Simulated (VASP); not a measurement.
All values below come from HSE06 screened hybrid, VASP's PBE PAW potentials (set 64) (plane waves; VASP 6.6.1).

Input for VASP

### KPOINTS
```
Automatic mesh
0
Gamma
1 1 1
0 0 0
```

INCAR:
```
# general
SYSTEM   = AlSi63
PREC     = Normal
ENCUT    = 400
LREAL    = Auto
LASPH    = T
ISYM     = 0
NELECT   = 257.0

# electronic loop
EDIFF    = 1E-5
NELM     = 50
NELMIN   = 4
ALGO     = Normal

# smearing
ISMEAR   = 0
SIGMA    = 0.05

# functional
GGA      = PE
LHFCALC  = T
AEXX     = 0.25
HFSCREEN = 0.2
PRECFOCK = Fast

# spin
ISPIN    = 2
MAGMOM   = 64*0.0156
NUPDOWN  = 1

# ions
ISIF     = 0

# output
LWAVE    = F
LCHARG   = F
LORBIT   = 10
```

File POSCAR:
```
AlSi63
1
   10.9370747000     0.0000000000     0.0000000000
    0.0000000000    10.9370747000     0.0000000000
    0.0000000000     0.0000000000    10.9370747000
Si Al
63 1
Direct
  0.5000073004   0.0001719522   0.0002812524
  0.6242672289   0.1242779484   0.1245409774
  0.7499121023   0.2499988190   0.0002431119
  0.8757424504   0.3756494920   0.1244230309
  0.7498721699   0.9999945437   0.2502736985
  0.8758945572   0.1242722904   0.3755984373
  0.9999878079   0.9999772077   0.9999639750
  0.1249971854   0.1249795375   0.1249822432
  0.2502731143   0.2502158715   0.0001137671
  0.3753540352   0.3752808339   0.1256562098
  0.4999798154   0.4999429773   0.0001461764
  0.6248386726   0.6248324178   0.1253479558
  0.7498941468   0.7498707644   0.9998721267
  0.8750082699   0.8750197324   0.1249823170
  0.2502973333   0.0002479857   0.2502969628
  0.3754160103   0.1257422807   0.3752879476
  0.5017017414   0.2495934926   0.2495242686
  0.6279034359   0.3726969832   0.3727236416
  0.7509041453   0.4987993807   0.2492739239
  0.8746193863   0.6249430023   0.3753200892
  0.5000061090   0.0000458076   0.4999903201
  0.6247583764   0.1254327198   0.6247934539
  0.7509436667   0.2491949947   0.4986795482
  0.8747934862   0.3751214323   0.6249077033
  0.7497953336   0.0000061211   0.7498447318
  0.8750421954   0.1249606007   0.8749766229
  0.9998815774   0.4999843356   0.0003904495
  0.1241776393   0.6242226468   0.1243889185
  0.2500201704   0.7499720565   0.0002522344
  0.3756508383   0.8760306166   0.1243380758
  0.0001195964   0.2502614888   0.2502083663
  0.1255846470   0.3753737554   0.3752186423
  0.2493487707   0.5015305213   0.2492915188
  0.3722819531   0.6281131469   0.3722511373
  0.4987891266   0.7510176748   0.2490958534
  0.6249140088   0.8745247317   0.3754043415
  0.9997573231   0.9999146665   0.5000310423
  0.1241098260   0.1239971347   0.6243450743
  0.2490929541   0.2492058521   0.5015687469
  0.3714839222   0.3721211555   0.6287281526
  0.6278400545   0.6276387612   0.6285667487
  0.7506662119   0.7505573914   0.5016998680
  0.8756099341   0.8757872706   0.6243374121
  0.2501835488   0.0000706544   0.7498911967
  0.3756699453   0.1241430987   0.8759410728
  0.4986212870   0.2491257345   0.7510637774
  0.6248760994   0.3750742044   0.8748989913
  0.7511355753   0.5011294973   0.7512694793
  0.8760878882   0.6242985558   0.8760226694
  0.0000809036   0.7499292411   0.2502116293
  0.1241879098   0.8761249398   0.3756391077
  0.0000146196   0.5000045069   0.4999706895
  0.1252407454   0.6249407487   0.6247694689
  0.2490479671   0.7510544800   0.4986201691
  0.3752068653   0.8746647795   0.6248598110
  0.0001908243   0.2500972012   0.7499466613
  0.1239389247   0.3756901508   0.8762643412
  0.2486469760   0.4989968359   0.7514292243
  0.3751480310   0.6249725539   0.8749173842
  0.5013554915   0.7510357428   0.7511916111
  0.6243449648   0.8761544296   0.8760308911
  0.9998797362   0.7499524800   0.7498442005
  0.1249766229   0.8750573709   0.8749835787
  0.4994664440   0.5000243983   0.5007789693
```

POTCAR, in this order: Si Al (PBE.64 set). Program: vasp_gam. Read from the step before: WAVECAR.

The run wrote:

### OSZICAR
```
       N       E                     dE             d eps       ncg     rms          rms(c)
DAV:   1    -0.381675246355E+03   -0.38168E+03   -0.12905E+01   648   0.807E+00    0.204E+01
DAV:   2    -0.381777359218E+03   -0.10211E+00   -0.32648E-01   846   0.123E+00    0.146E+01
DAV:   3    -0.381773624052E+03    0.37352E-02   -0.14070E-02   702   0.214E-01    0.870E+00
DAV:   4    -0.381793077334E+03   -0.19453E-01   -0.12739E-02   711   0.185E-01    0.507E+00
DAV:   5    -0.381808891368E+03   -0.15814E-01   -0.13755E-02   711   0.184E-01    0.290E+00
DAV:   6    -0.381809343136E+03   -0.45177E-03   -0.61425E-03   747   0.121E-01    0.162E+00
DAV:   7    -0.381809260196E+03    0.82940E-04   -0.18618E-03   738   0.650E-02    0.908E-01
DAV:   8    -0.381809297349E+03   -0.37153E-04   -0.51854E-04   747   0.314E-02    0.511E-01
DAV:   9    -0.381809340864E+03   -0.43515E-04   -0.22431E-04   711   0.178E-02    0.291E-01
DAV:  10    -0.381809378191E+03   -0.37327E-04   -0.13848E-04   639   0.123E-02    0.167E-01
DAV:  11    -0.381809406081E+03   -0.27890E-04   -0.96607E-05   522   0.934E-03    0.956E-02
DAV:  12    -0.381809426161E+03   -0.20080E-04   -0.74755E-05   468   0.762E-03    0.548E-02
DAV:  13    -0.381809441028E+03   -0.14867E-04   -0.60651E-05   405   0.636E-03    0.314E-02
DAV:  14    -0.381809452558E+03   -0.11529E-04   -0.51572E-05   396   0.536E-03    0.186E-02
DAV:  15    -0.381809461955E+03   -0.93974E-05   -0.45511E-05   396   0.471E-03
   1 F= -.38180946E+03 E0= -.38180941E+03  d E =-.978074E-04  mag=     1.0000
```

OUTCAR:
```
------------------------ aborting loop because EDIFF is reached ----------------------------------------
  volume of cell :     1308.29
      direct lattice vectors                 reciprocal lattice vectors
    10.937074700  0.000000000  0.000000000     0.091432127  0.000000000  0.000000000
     0.000000000 10.937074700  0.000000000     0.000000000  0.091432127  0.000000000
     0.000000000  0.000000000 10.937074700     0.000000000  0.000000000  0.091432127
 POSITION                                       TOTAL-FORCE (eV/Angst)
 -----------------------------------------------------------------------------------
      5.46862      0.00188      0.00308        -0.004071      0.005452      0.004295
      6.82766      1.35924      1.36211        -0.037890     -0.097827      0.069324
      8.20184      2.73426      0.00266        -0.000623      0.007398     -0.007473
      9.57806      4.10851      1.36082         0.034516      0.124802      0.074911
      8.20141     10.93702      2.73726         0.021787     -0.008599     -0.021209
      9.57972      1.35918      4.10795         0.045368     -0.106082     -0.100619
     10.93694     10.93683     10.93668         0.001175      0.002087      0.005827
      1.36710      1.36691      1.36694        -0.048022     -0.120910      0.099451
      2.73726      2.73663      0.00124        -0.007223      0.003878      0.008530
      4.10528      4.10447      1.37431         0.042340      0.104351      0.054672
      5.46832      5.46791      0.00160         0.000748      0.004611      0.000702
      6.83391      6.83384      1.37094        -0.039912     -0.101788      0.062036
      8.20165      8.20139     10.93568         0.000465     -0.000910      0.016145
      9.57003      9.57016      1.36694         0.051343      0.125285      0.097904
      2.73752      0.00271      2.73752        -0.026357      0.009757     -0.022194
      4.10595      1.37525      4.10455         0.048549     -0.086809     -0.062945
      5.48715      2.72982      2.72907         0.001660     -0.012414     -0.024531
      6.86743      4.07621      4.07651        -0.025902      0.058093     -0.060370
      8.21269      5.45541      2.72633         0.006865     -0.012667     -0.017168
      9.56578      6.83505      4.10490         0.037253     -0.113235     -0.071898
      5.46860      0.00050      5.46843        -0.000202     -0.003601      0.004162
      6.83303      1.37187      6.83341        -0.049800     -0.078172      0.071150
      8.21313      2.72546      5.45410        -0.001622      0.010702     -0.009646
      9.56768      4.10273      6.83466         0.030836      0.110887      0.070588
      8.20057      0.00007      8.20111         0.018963      0.017857      0.021092
      9.57040      1.36670      9.56968         0.050533     -0.122933     -0.094855
     10.93578      5.46837      0.00427         0.000706     -0.003428      0.008412
      1.35814      6.82717      1.36045        -0.034751     -0.110838      0.078374
      2.73449      8.20250      0.00276         0.005329     -0.005295     -0.006422
      4.10852      9.58121      1.35989         0.044581      0.093324      0.070997
      0.00131      2.73713      2.73655         0.008769     -0.015341     -0.015013
      1.37353      4.10549      4.10379        -0.038299      0.105803     -0.063763
      2.72715      5.48528      2.72652        -0.019745      0.009594     -0.023355
      4.07168      6.86972      4.07134         0.016017     -0.065461     -0.058340
      5.45529      8.21394      2.72438        -0.017740     -0.007469     -0.009525
      6.83473      9.56474      4.10583        -0.051644      0.084663     -0.068820
     10.93442     10.93614      5.46888         0.000690      0.007953     -0.000089
      1.35740      1.35617      6.82851        -0.051563     -0.105007      0.101427
      2.72435      2.72558      5.48569        -0.002075      0.005033      0.011959
      4.06295      4.06992      6.87645         0.034910      0.071401      0.030622
      6.86673      6.86453      6.87468        -0.018079     -0.055845      0.043135
      8.21009      8.20890      5.48713         0.000291     -0.003349      0.006985
      9.57661      9.57855      6.82842         0.045581      0.101799      0.109561
      2.73628      0.00077      8.20162        -0.018798     -0.015090      0.021104
      4.10873      1.35776      9.58023         0.049500     -0.093219     -0.065341
      5.45346      2.72471      8.21444        -0.010403     -0.002484      0.014564
      6.83432      4.10221      9.56884        -0.044094      0.105941     -0.067385
      8.21523      5.48089      8.21669         0.014296      0.018644      0.017776
      9.58184      6.82800      9.58113         0.030501     -0.121038     -0.081599
      0.00088      8.20203      2.73658        -0.006999      0.009469     -0.011543
      1.35825      9.58224      4.10839        -0.050762      0.101751     -0.098817
      0.00016      5.46859      5.46822        -0.001286      0.001675      0.006013
      1.36977      6.83502      6.83315        -0.030175     -0.109531      0.077956
      2.72386      8.21434      5.45345         0.006356     -0.013168     -0.012560
      4.10367      9.56627      6.83414         0.052969      0.082498      0.069439
      0.00209      2.73533      8.20222        -0.014171     -0.007572      0.014301
      1.35553      4.10895      9.58377        -0.025301      0.130338     -0.078592
      2.71947      5.45757      8.21844        -0.007469     -0.023328      0.014289
      4.10302      6.83537      9.56904         0.043881     -0.107135     -0.064916
      5.48336      8.21413      8.21584         0.011835      0.000089      0.014582
      6.82851      9.58257      9.58122        -0.048919      0.088078     -0.071791
     10.93576      8.20229      8.20110         0.013423      0.001321      0.015366
      1.36688      9.57057      9.56976        -0.048111      0.124015     -0.094671
      5.46270      5.46880      5.47706         0.009973      0.001998     -0.002201
 -----------------------------------------------------------------------------------
    total drift:                               -0.031895      0.007267      0.026393
  FREE ENERGIE OF THE ION-ELECTRON SYSTEM (eV)
  ---------------------------------------------------
  free  energy   TOTEN  =      -381.8094619552 eV

  energy  without entropy=     -381.8093641478  energy(sigma->0) =     -381.80941305

  exchange ACFDT corr.  =         0.00000000  see jH, gK, PRB 81, 115126

 total charge

# of ion       s       p       d       tot
------------------------------------------
    1        0.749   0.982   0.000   1.731
    2        0.749   0.974   0.000   1.723
    3        0.758   0.965   0.000   1.723
    4        0.749   0.974   0.000   1.723
    5        0.749   0.966   0.000   1.715
    6        0.749   0.974   0.000   1.723
    7        0.748   0.968   0.000   1.716
    8        0.748   0.968   0.000   1.716
    9        0.758   0.964   0.000   1.723
   10        0.748   0.967   0.000   1.715
   11        0.748   0.968   0.000   1.716
   12        0.748   0.967   0.000   1.714
   13        0.758   0.965   0.000   1.723
   14        0.748   0.968   0.000   1.716
   15        0.749   0.966   0.000   1.715
   16        0.748   0.967   0.000   1.715
   17        0.751   0.969   0.000   1.720
   18        0.755   0.997   0.000   1.752
   19        0.749   0.969   0.000   1.718
   20        0.748   0.967   0.000   1.715
   21        0.749   0.968   0.000   1.717
   22        0.748   0.967   0.000   1.715
   23        0.756   0.969   0.000   1.725
   24        0.748   0.967   0.000   1.715
...
```
(Selected blocks of OUTCAR.)

The cell is charged, with a uniform compensating background. The supercell is sampled at Γ alone, which is coarse: total energies, pressure and levels can be off, energies of defects by several tenths of an eV.

The cell is a supercell with a defect, built from Si (diamond): Al_Si, charge -2. The acceptor is already full at charge -1, so the last electron sits in silicon's conduction band, spread over the cell: this isn't a bound charge state of the defect. The cell's shape comes from a PBE relaxation.
